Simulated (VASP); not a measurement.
Level of theory: PBE GGA, VASP's PBE PAW potentials (set 64) (plane waves; VASP 6.6.1).

The input files of a VASP run:

**POSCAR**
```
RuAl
1
    5.9800000000     0.0000000000     0.0000000000
    0.0000000000     5.9800000000     0.0000000000
    0.0000000000     0.0000000000     5.9800000000
Al Ru
8 8
Direct
  0.2500000000   0.2500000000   0.2500000000
  0.2500000000   0.2500000000   0.7500000000
  0.2500000000   0.7500000000   0.2500000000
  0.2500000000   0.7500000000   0.7500000000
  0.7500000000   0.2500000000   0.2500000000
  0.7500000000   0.2500000000   0.7500000000
  0.7500000000   0.7500000000   0.2500000000
  0.7500000000   0.7500000000   0.7500000000
  0.0000000000   0.0000000000   0.0000000000
  0.0000000000   0.0000000000   0.5000000000
  0.0000000000   0.5000000000   0.0000000000
  0.0000000000   0.5000000000   0.5000000000
  0.5000000000   0.0000000000   0.0000000000
  0.5000000000   0.0000000000   0.5000000000
  0.5000000000   0.5000000000   0.0000000000
  0.5000000000   0.5000000000   0.5000000000
```

KPOINTS:
```
Automatic mesh
0
Gamma
1 1 1
0 0 0
```

INCAR:
```
! general
SYSTEM      = RuAl
PREC        = Normal
ENCUT       = 300
LREAL       = Auto
ISYM        = 0

! electronic loop
EDIFF       = 1E-5
NELM        = 100
NELMIN      = 4
ALGO        = Fast

! smearing
ISMEAR      = -1
SIGMA       = 0.0689

! functional
GGA         = PE

! ions
IBRION      = 0
NSW         = 50
ISIF        = 2
POTIM       = 1.5
TEBEG       = 800
TEEND       = 800
MDALGO      = 2
SMASS       = 0
RANDOM_SEED = 908226 0 0

! output
LWAVE       = .FALSE.
LCHARG      = .FALSE.
```

POTCAR, in this order: Al Ru_pv (PBE.64 set). Program: vasp_gam.

Output

File OSZICAR:
```
...
       N       E                     dE             d eps       ncg     rms          rms(c)
DAV:   1    -0.106289477261E+03    0.19700E+00   -0.67709E-03   156   0.541E+00    0.221E-02
RMM:   2    -0.106289482503E+03   -0.52422E-05   -0.41282E-04   162   0.909E-02    0.269E-02
RMM:   3    -0.106289480870E+03    0.16331E-05   -0.56728E-05   138   0.278E-02    0.155E-02
RMM:   4    -0.106289481804E+03   -0.93384E-06   -0.11405E-05    88   0.117E-02
     36 T=   856. E= -.10730269E+03 F= -.10628948E+03 E0= -.10616634E+03  EK= 0.16605E+01 SP= -.27E+01 SK= 0.61E-01
       N       E                     dE             d eps       ncg     rms          rms(c)
DAV:   1    -0.106102618440E+03    0.18686E+00   -0.59997E-03   140   0.497E+00    0.258E-02
RMM:   2    -0.106102639585E+03   -0.21145E-04   -0.39886E-04   162   0.873E-02    0.468E-02
RMM:   3    -0.106102619135E+03    0.20451E-04   -0.62308E-05   140   0.310E-02    0.172E-02
RMM:   4    -0.106102618877E+03    0.25753E-06   -0.15355E-05    93   0.131E-02
     37 T=   725. E= -.10730246E+03 F= -.10610262E+03 E0= -.10597960E+03  EK= 0.14067E+01 SP= -.27E+01 SK= 0.60E-01
       N       E                     dE             d eps       ncg     rms          rms(c)
DAV:   1    -0.105932471694E+03    0.17015E+00   -0.51899E-03   140   0.455E+00    0.249E-02
RMM:   2    -0.105932492397E+03   -0.20702E-04   -0.36774E-04   162   0.818E-02    0.461E-02
RMM:   3    -0.105932473707E+03    0.18690E-04   -0.60903E-05   137   0.291E-02    0.151E-02
RMM:   4    -0.105932473964E+03   -0.25694E-06   -0.14176E-05    91   0.125E-02
     38 T=   610. E= -.10730260E+03 F= -.10593247E+03 E0= -.10580972E+03  EK= 0.11826E+01 SP= -.26E+01 SK= 0.49E-01
       N       E                     dE             d eps       ncg     rms          rms(c)
DAV:   1    -0.105783530849E+03    0.14894E+00   -0.42835E-03   131   0.416E+00    0.215E-02
RMM:   2    -0.105783543457E+03   -0.12608E-04   -0.29803E-04   162   0.724E-02    0.360E-02
RMM:   3    -0.105783532824E+03    0.10632E-04   -0.46277E-05   120   0.252E-02    0.146E-02
RMM:   4    -0.105783532989E+03   -0.16438E-06   -0.11843E-05    91   0.110E-02
     39 T=   513. E= -.10730283E+03 F= -.10578353E+03 E0= -.10566124E+03  EK= 0.99462E+00 SP= -.25E+01 SK= 0.32E-01
       N       E                     dE             d eps       ncg     rms          rms(c)
DAV:   1    -0.105659441547E+03    0.12409E+00   -0.35572E-03   148   0.382E+00    0.194E-02
RMM:   2    -0.105659441769E+03   -0.22249E-06   -0.19242E-04   162   0.607E-02    0.218E-02
RMM:   3    -0.105659440161E+03    0.16078E-05   -0.27852E-05   105   0.195E-02    0.128E-02
RMM:   4    -0.105659440617E+03   -0.45599E-06   -0.69951E-06    86   0.957E-03
     40 T=   436. E= -.10730325E+03 F= -.10565944E+03 E0= -.10553776E+03  EK= 0.84537E+00 SP= -.25E+01 SK= 0.15E-01
       N       E                     dE             d eps       ncg     rms          rms(c)
DAV:   1    -0.105562023878E+03    0.97416E-01   -0.27078E-03   132   0.354E+00    0.212E-02
RMM:   2    -0.105562026095E+03   -0.22178E-05   -0.17044E-04   162   0.590E-02    0.262E-02
RMM:   3    -0.105562020713E+03    0.53825E-05   -0.21735E-05    96   0.185E-02    0.114E-02
RMM:   4    -0.105562020931E+03   -0.21850E-06   -0.65147E-06    87   0.949E-03
     41 T=   379. E= -.10730358E+03 F= -.10556202E+03 E0= -.10544113E+03  EK= 0.73513E+00 SP= -.25E+01 SK= 0.30E-02
       N       E                     dE             d eps       ncg     rms          rms(c)
DAV:   1    -0.105491891684E+03    0.70129E-01   -0.21477E-03   116   0.332E+00    0.197E-02
RMM:   2    -0.105491894556E+03   -0.28728E-05   -0.14360E-04   162   0.513E-02    0.233E-02
RMM:   3    -0.105491891196E+03    0.33605E-05   -0.25212E-05   104   0.173E-02    0.102E-02
RMM:   4    -0.105491891527E+03   -0.33077E-06   -0.59625E-06    87   0.853E-03
     42 T=   342. E= -.10730385E+03 F= -.10549189E+03 E0= -.10537190E+03  EK= 0.66266E+00 SP= -.25E+01 SK= 0.46E-03
       N       E                     dE             d eps       ncg     rms          rms(c)
DAV:   1    -0.105448899131E+03    0.42992E-01   -0.16064E-03   107   0.317E+00    0.173E-02
RMM:   2    -0.105448900715E+03   -0.15832E-05   -0.12011E-04   161   0.484E-02    0.171E-02
RMM:   3    -0.105448899963E+03    0.75145E-06   -0.19018E-05    91   0.150E-02    0.939E-03
RMM:   4    -0.105448900001E+03   -0.37644E-07   -0.44261E-06    86   0.737E-03
     43 T=   323. E= -.10730400E+03 F= -.10544890E+03 E0= -.10532993E+03  EK= 0.62660E+00 SP= -.25E+01 SK= 0.11E-01
       N       E                     dE             d eps       ncg     rms          rms(c)
DAV:   1    -0.105431923184E+03    0.16977E-01   -0.13319E-03   107   0.311E+00    0.143E-02
RMM:   2    -0.105431922832E+03    0.35241E-06   -0.80668E-05   154   0.363E-02    0.117E-02
RMM:   3    -0.105431923590E+03   -0.75847E-06   -0.20127E-05    97   0.135E-02    0.859E-03
RMM:   4    -0.105431923635E+03   -0.44187E-07   -0.42039E-06    87   0.693E-03
     44 T=   323. E= -.10730412E+03 F= -.10543192E+03 E0= -.10531408E+03  EK= 0.62549E+00 SP= -.25E+01 SK= 0.34E-01
       N       E                     dE             d eps       ncg     rms          rms(c)
DAV:   1    -0.105438662033E+03   -0.67384E-02   -0.11450E-03   100   0.312E+00    0.134E-02
RMM:   2    -0.105438662034E+03   -0.14770E-08   -0.83403E-05   160   0.382E-02    0.937E-03
RMM:   3    -0.105438663505E+03   -0.14709E-05   -0.18117E-05    95   0.127E-02    0.856E-03
RMM:   4    -0.105438663474E+03    0.30992E-07   -0.39448E-06    87   0.658E-03
     45 T=   339. E= -.10730406E+03 F= -.10543866E+03 E0= -.10532205E+03  EK= 0.65802E+00 SP= -.26E+01 SK= 0.71E-01
       N       E                     dE             d eps       ncg     rms          rms(c)
DAV:   1    -0.105466305347E+03   -0.27642E-01   -0.11650E-03   108   0.320E+00    0.116E-02
RMM:   2    -0.105466304526E+03    0.82146E-06   -0.72097E-05   155   0.347E-02    0.947E-03
RMM:   3    -0.105466305151E+03   -0.62495E-06   -0.13619E-05    90   0.122E-02    0.702E-03
RMM:   4    -0.105466305181E+03   -0.30177E-07   -0.32895E-06    85   0.584E-03
     46 T=   373. E= -.10730391E+03 F= -.10546631E+03 E0= -.10535101E+03  EK= 0.72324E+00 SP= -.27E+01 SK= 0.12E+00
       N       E                     dE             d eps       ncg     rms          rms(c)
DAV:   1    -0.105511579443E+03   -0.45274E-01   -0.13537E-03   107   0.334E+00    0.114E-02
RMM:   2    -0.105511578055E+03    0.13882E-05   -0.77845E-05   160   0.370E-02    0.935E-03
RMM:   3    -0.105511578626E+03   -0.57097E-06   -0.12314E-05    88   0.129E-02    0.683E-03
RMM:   4    -0.105511578705E+03   -0.79039E-07   -0.33545E-06    87   0.645E-03
     47 T=   423. E= -.10730380E+03 F= -.10551158E+03 E0= -.10539767E+03  EK= 0.82056E+00 SP= -.28E+01 SK= 0.17E+00
       N       E                     dE             d eps       ncg     rms          rms(c)
DAV:   1    -0.105570246232E+03   -0.58668E-01   -0.16332E-03   107   0.353E+00    0.106E-02
RMM:   2    -0.105570248210E+03   -0.19776E-05   -0.11975E-04   163   0.413E-02    0.124E-02
RMM:   3    -0.105570248753E+03   -0.54287E-06   -0.22446E-05    94   0.151E-02    0.717E-03
RMM:   4    -0.105570248936E+03   -0.18329E-06   -0.40946E-06    86   0.662E-03
     48 T=   490. E= -.10730357E+03 F= -.10557025E+03 E0= -.10545780E+03  EK= 0.94925E+00 SP= -.29E+01 SK= 0.22E+00
       N       E                     dE             d eps       ncg     rms          rms(c)
DAV:   1    -0.105638015399E+03   -0.67767E-01   -0.20905E-03   124   0.376E+00    0.138E-02
RMM:   2    -0.105638020625E+03   -0.52263E-05   -0.14457E-04   162   0.488E-02    0.232E-02
RMM:   3    -0.105638016715E+03    0.39100E-05   -0.29194E-05    99   0.189E-02    0.839E-03
RMM:   4    -0.105638016830E+03   -0.11480E-06   -0.64050E-06    87   0.853E-03
     49 T=   571. E= -.10730346E+03 F= -.10563802E+03 E0= -.10552709E+03  EK= 0.11081E+01 SP= -.30E+01 SK= 0.27E+00
       N       E                     dE             d eps       ncg     rms          rms(c)
DAV:   1    -0.105710098507E+03   -0.72082E-01   -0.26212E-03   132   0.402E+00    0.149E-02
RMM:   2    -0.105710105252E+03   -0.67444E-05   -0.16260E-04   162   0.553E-02    0.290E-02
RMM:   3    -0.105710097770E+03    0.74818E-05   -0.25347E-05    98   0.202E-02    0.112E-02
RMM:   4    -0.105710097714E+03    0.55810E-07   -0.51043E-06    87   0.863E-03
     50 T=   668. E= -.10730340E+03 F= -.10571010E+03 E0= -.10560075E+03  EK= 0.12950E+01 SP= -.32E+01 SK= 0.30E+00
```

**OUTCAR**
```
------------------------ aborting loop because EDIFF is reached ----------------------------------------
  FORCE on cell =-STRESS in cart. coord.  units (eV):
  Direction    XX          YY          ZZ          XY          YZ          ZX
  --------------------------------------------------------------------------------------
  Total       18.0019096     24.6114296     24.0129966      0.0571593     -3.8676340      0.6944208
  in kB      134.8731831    184.3927627    179.9092070      0.4282466    -28.9769316      5.2027116
  external PRESSURE =     166.3917176 kB  Pullay stress =       0.0000000 kB
  kinetic pressure (ideal gas correction) =      5.99 kB
  total pressure  =    172.38 kB
  Total+kin.   140.167     191.453     185.523       2.155     -30.317       5.012
  volume of cell :      213.85
      direct lattice vectors                 reciprocal lattice vectors
     5.980000000  0.000000000  0.000000000     0.167224080  0.000000000  0.000000000
     0.000000000  5.980000000  0.000000000     0.000000000  0.167224080  0.000000000
     0.000000000  0.000000000  5.980000000     0.000000000  0.000000000  0.167224080
 POSITION                                       TOTAL-FORCE (eV/Angst)
 -----------------------------------------------------------------------------------
      1.56053      1.48131      1.52558         0.110063      0.090518     -0.185862
      1.64338      1.38992      4.45681        -1.477106      0.820724      1.128366
      1.68921      4.39564      1.35017        -2.013494      0.250563      0.865942
      1.32388      4.72116      4.53957         0.347798     -0.341416     -1.015847
      4.28790      1.38161      1.53554         0.775835      0.272240      1.266503
      4.58566      1.52528      4.46921        -0.938352      0.455214     -0.027945
      4.46008      4.31251      1.52205         0.199743      1.069958     -0.785412
      4.60433      4.48882      4.41127        -0.214385     -0.187236      0.577600
      5.91818      0.22896      0.12847         0.768482     -1.655046     -0.944337
      5.85867      0.22813      2.86203         1.135345     -2.185480      1.245948
      0.17409      3.16189      5.74104        -0.478104     -1.505853      1.335359
      5.95697      2.97442      2.78190         0.274497     -0.214745      0.793957
      3.07842      5.75451      5.95071        -0.008059      0.822833     -0.019737
      2.95045      5.78631      3.13698         0.938301      1.873512     -2.034733
      3.13800      2.69514      0.11404        -0.583172      2.076263     -1.104119
      2.76250      3.15038      3.23414         1.169733     -1.658007     -1.078158
 -----------------------------------------------------------------------------------
    total drift:                                0.007125     -0.015957      0.017523
  FREE ENERGIE OF THE ION-ELECTRON SYSTEM (eV)
  ---------------------------------------------------
  free  energy   TOTEN  =      -105.7100977139 eV

  energy  without entropy=     -105.4914049669  energy(sigma->0) =     -105.60075134
  ENERGY OF THE ELECTRON-ION-THERMOSTAT SYSTEM (eV)
  ---------------------------------------------------
% ion-electron   TOTEN  =      -105.710098  see above
  kinetic energy EKIN   =         1.294953
  kin. lattice  EKIN_LAT=         0.000000  (temperature  667.88 K)
  nose potential ES     =        -3.193081
  nose kinetic   EPS    =         0.304825
  ---------------------------------------------------
  total energy   ETOTAL =      -107.303400 eV
```
(Selected blocks of OUTCAR.)

**CONTCAR**
```
RuAl
   1.00000000000000
     5.9800000000000004    0.0000000000000000    0.0000000000000000
     0.0000000000000000    5.9800000000000004    0.0000000000000000
     0.0000000000000000    0.0000000000000000    5.9800000000000004
  Al              Ru
     8     8
Direct
     0.2609582981726966    0.2477099829065612    0.2551134525246380
     0.2748123103701792    0.2324276329411238    0.7452851844787768
     0.2824761981909283    0.7350574359726249    0.2257815284556230
     0.2213846385010654    0.7894917335760415    0.7591256602239606
     0.7170406118103733    0.2310384054878116    0.2567791406460339
     0.7668330461448548    0.2550636701924038    0.7473598121958412
     0.7458322396198277    0.7211551685751340    0.2545227379833062
     0.7699547113749817    0.7506385826488017    0.7376709041690186
    -0.0103371231517829    0.0382879551436429    0.0214840404220395
    -0.0202900877082095    0.0381480515928728    0.4786008785930853
     0.0291117646604498    0.5287437095732095   -0.0399596119707948
    -0.0038517582353791    0.4973952380062363    0.4652007557377902
     0.5147857634289508   -0.0377080204323872   -0.0048988152954154
     0.4933860830937331   -0.0323898837982546    0.5245779449269521
     0.5247490859746021    0.4506919063471549    0.0190706482348313
     0.4619571167584241    0.5268197497861878    0.5408258489894704
```

At this cut-off the stress carries a Pulay error, which pulls relaxed volumes low.

The cell is a supercell, built from RuAl (CsCl type). Its lattice is the typed one, not relaxed at this level. RuAl is a metal, and the Γ point alone is too coarse for a cell of 16 atoms: the energies, forces and pressure aren't converged in k-points. The 50 steps of 1.5 fs are also too few to equilibrate or to give thermal averages.
